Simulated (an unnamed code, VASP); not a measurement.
# Al4Si5H4O18 in two plane-wave programs, part 2 of 2

Aim: how closely do two programs agree when they are given the same cell, functional and k mesh? Of the first pair: The structure shown is the start of the unnamed-code relaxation below; VASP solves that cell, so the two are compared at the walk's first step.

VASP 6.6.1 and the unnamed code.

So far. Step 3 (VASP: single point, PBE with D3(BJ), start cell, pair 1): The run ends at a pressure of 7.58 GPa, with forces up to 6.4 eV/Å.

**6. VASP: single point, PBE with D3(BJ), relaxed cell, pair 2**

Level of this step: PBE with D3(BJ); plane waves and PAW (Si, Al, H, O) (VASP).

The same cell, functional, mesh and smearing now go to VASP, with its own data sets.

Input file INCAR:

```
SYSTEM = Al4Si5H4O18
PREC = Accurate
ENCUT = 600
EDIFF = 1E-06
NELM = 120
ISMEAR = -1
SIGMA = 0.05
LREAL = Auto
ALGO = Normal
GGA = PE
IVDW = 12
NBANDS = 96
LORBIT = 11
LWAVE = .FALSE.
LCHARG = .FALSE.
ISIF = 2
LASPH = .TRUE.
GGA_COMPAT = .FALSE.
EFERMI = MIDGAP
KPAR = 4
```

Input file POSCAR:

```
Al4Si5H4O18
1.0
    6.8476036119      0.5220966300      0.5946120833
    0.5220966300      7.2741644206     -0.2439241366
    0.5946120833     -0.2439241366      7.4469911693
Si Al H O
5 4 4 18
Direct
    0.7465054169      0.8714839125      0.7421172098
    0.1143095033      0.5368331315      0.6987697695
    0.3083499358      0.7458563208      0.3965072645
    0.1395353445      0.1413741243      0.1175747477
    0.6862380245      0.5016730552      0.2613683725
    0.5219691767      0.5316185312      0.6927371800
    0.7475488439      0.2115880039      0.9524205906
    0.1320694104      0.5448822551      0.1047486267
    0.8568974121      0.2457674689      0.5584791468
    0.9663844827      0.9943336316      0.3367946490
    0.4353485749      0.3199091454      0.1725236348
    0.3489772317      0.9467798743      0.6081852208
    0.4491176750      0.9689910881      0.0268114821
    0.1385502271      0.7126064863      0.2802972401
    0.9834028327      0.1235699418      0.3154143645
    0.2506739659      0.5308546825      0.8662688088
    0.2712189859      0.9477665446      0.5098311380
    0.5963062779      0.3288884527      0.1595135339
    0.5677486363      0.7591570017      0.7079937894
    0.3065649041      0.9587634968      0.0755369273
    0.5308745701      0.6926629451      0.2773568404
    0.0005564774      0.1713963557      0.9658794689
    0.0549843883      0.3498582906      0.6211894410
    0.2441423197      0.3252227291      0.1627709907
    0.8814653897      0.5281691030      0.1262005232
    0.9463556209      0.7173376403      0.7443104827
    0.3124349775      0.5793079608      0.5486922243
    0.6735798824      0.9914052200      0.9402591166
    0.6707602468      0.3486884883      0.7798571775
    0.7018414484      0.4343786382      0.4657046565
    0.8038238163      0.0173084801      0.5944603814
```

Input file KPOINTS:

```
Automatic mesh
0
Gamma
2 2 2
0 0 0
```

Potentials, in the order of the species: Si, Al, H and O (PBE family, release 64).

Command:

```console
$ mpirun -np 4 vasp_std
```

The log of the run:

```text
[... set-up lines as in an earlier step ...]
 entering main loop
       N       E                     dE             d eps       ncg     rms          rms(c)
DAV:   1     0.949644733156E+03    0.94964E+03   -0.79602E+04  1536   0.154E+03
DAV:   2    -0.169165144436E+03   -0.11188E+04   -0.10817E+04  1944   0.333E+02
DAV:   3    -0.248084631219E+03   -0.78919E+02   -0.78467E+02  1856   0.929E+01
DAV:   4    -0.249257900870E+03   -0.11733E+01   -0.11701E+01  1856   0.123E+01
[...]
DAV:  14    -0.220039383819E+03   -0.55950E-05   -0.15850E-04  1744   0.512E-02    0.196E-02
DAV:  15    -0.220039386075E+03   -0.22562E-05   -0.17116E-05  1840   0.219E-02    0.995E-03
DAV:  16    -0.220039386231E+03   -0.15586E-06   -0.65399E-06  1760   0.939E-03
   1 F= -.22392708E+03 E0= -.22392708E+03  d E =-.230681E-20
```

OUTCAR, selected parts (step 6):

```text
 Edisp (eV)   -3.88769

  Total      -0.30725    -0.38325    -0.27696     0.08846     0.07550     0.19161
  in kB      -1.34582    -1.67871    -1.21312     0.38749     0.33069     0.83929
  external pressure =       -1.41 kB  Pullay stress =        0.00 kB

 POSITION                                       TOTAL-FORCE (eV/Angst)
 -----------------------------------------------------------------------------------
      6.00804      6.54804      5.75785         0.031587     -0.009322      0.017201
      1.47852      3.79425      5.14076         0.014611      0.027410      0.033419
      2.73664      5.48975      2.95420        -0.014273      0.010753     -0.032986
      1.09921      1.07255      0.92406        -0.008907      0.007290      0.038805
      5.11642      3.94378      2.23208         0.011561     -0.003520     -0.021083
      4.26370      3.97062      5.33950        -0.014345     -0.008478      0.022072
      5.79571      1.69710      7.48556        -0.003356     -0.007408     -0.009617
      1.25112      4.00697      0.72568        -0.006889     -0.001316     -0.011825
      6.32809      2.09891      4.60856         0.016131     -0.020432     -0.005578
      7.33682      7.65534      2.84019        -0.017973     -0.066619      0.023624
      3.25070      2.51228      1.46561        -0.061467     -0.018630      0.003076
      3.24560      6.92088      4.50571         0.040381      0.039641      0.080616
      3.59723      7.27654      0.23036         0.074202     -0.027051     -0.020480
      1.48745      5.18758      1.99593        -0.026149     -0.018436     -0.029423
[...]
-----------------------------------------------------------------------------------
    total drift:                               -0.006396     -0.000546     -0.009464

  FREE ENERGIE OF THE ION-ELECTRON SYSTEM (eV)
  ---------------------------------------------------
  free  energy   TOTEN  =      -223.9270779462 eV

  energy  without entropy=     -223.9270779462  energy(sigma->0) =     -223.92707795

[... 1 part as in an earlier step ...]

[... 2 further parts left out ...]
[key lines of the parts left out:]
E-fermi :   3.4485
```

The run ends at a pressure of -0.14 GPa, with forces up to 0.098 eV/Å.

**7. Differences**

What differs besides the data sets and the points named for the pairs above, as far as they apply: the cutoff is 420 eV in the unnamed code and 600 eV in VASP (PREC = Accurate, projectors in real space); the unnamed code's pressure holds a Pulay correction, VASP's none. Total energies have different zeros and are not compared.

The two programs side by side:

```csv
quantity,unnamed code,VASP,difference
pressure (GPa),0.03,-0.14,+0.17
gap on the k mesh (eV),4.705,4.699,+0.006
```

Forces on 7 of the 31 atoms, those with the largest forces and the largest differences (eV/Å; atoms numbered as in POSCAR):

```csv
atom,"unnamed code x, y, z","VASP x, y, z"
H10,"0.003, 0.003, -0.001","-0.018, -0.067, 0.024"
H11,"-0.003, -0.004, -0.001","-0.061, -0.019, 0.003"
H12,"0.000, 0.001, 0.004","0.040, 0.040, 0.081"
H13,"0.004, -0.002, -0.007","0.074, -0.027, -0.020"
O15,"-0.002, 0.010, 0.003","0.011, 0.057, -0.010"
O22,"0.002, 0.000, -0.004","-0.047, 0.009, -0.032"
O23,"0.000, -0.005, -0.006","-0.044, -0.047, -0.024"
```

The forces differ by 26 meV/Å r.m.s., which is 97.1 % of the r.m.s. force of 0.026 eV/Å (both taken over all components). A gap on the mesh is an upper bound, since the band edges may lie between its points.

**8. What came out**

| Item | Value |
| --- | --- |
| r.m.s. force difference (single point, PBE with D3(BJ), start cell, pair 1) | 2.1 % of the r.m.s. force |
| r.m.s. force difference (single point, PBE with D3(BJ), relaxed cell, pair 2) | 26 meV/Å |

**Reading.** The r.m.s. force difference is 26 meV/Å (single point, PBE with D3(BJ), relaxed cell, pair 2), beyond the 12 meV/Å picked in this series as the mark of a large difference. What causes the difference of the single point, PBE with D3(BJ), relaxed cell, pair 2 pair stays open here. Such differences can come from data sets, numerical settings and the points named under the comparisons, not from the functional's error against experiment.

[Lines on the potential files, build, host, timing and source positions are cut from VASP's logs without a mark.]

[Logs are printed without paths, hosts, clocks, repeated set-up lines and the standing remarks that a program may print on its own settings, such as how far it seeks lower states.]

[Hosts, paths, dates, database ids (printed as entryN), source tags and the programs' standing remarks are cut or masked in the printed files.]

[VASP runs that did not converge can be left out without a line of their own.]
